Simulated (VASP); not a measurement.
Data:

```
CELL_PARAMETERS angstrom
      1.77740    -3.07854     0.00000
      1.77740     3.07854     0.00000
      0.00000     0.00000     6.27710
ATOMIC_POSITIONS crystal
  Ti 0.00000 0.00000 0.00000
  Se 0.33333 0.66667 0.24286
  Se 0.66667 0.33333 0.75714
```

Level of theory: r2SCAN meta-GGA, VASP's PBE PAW potentials (set 64) (plane waves; VASP). Settings: 400 eV cut-off, 11×11×6 Γ-centred mesh, tetrahedra with Blöchl corrections, potentials Ti_sv Se.

For a metal the tetrahedron method with Blöchl corrections gives inexact stress and forces.

Problem. Which forces act on the atoms, in eV/Å?

Solution. 
```csv
atom,Fx,Fy,Fz
Ti1,0.000,0.000,0.000
Se2,0.000,0.000,-0.050
Se3,0.000,0.000,0.050
```

Problem. Give the stress tensor in GPa (positive for a compressed cell).

Solution. 
```
 0.30   0.00   0.00
 0.00   0.30   0.00
 0.00   0.00  -0.34
```
The pressure is its mean diagonal, 0.09 GPa.

The compound is TiSe2 in the 1T layered structure. It was relaxed first, which changed the volume by +5 %.
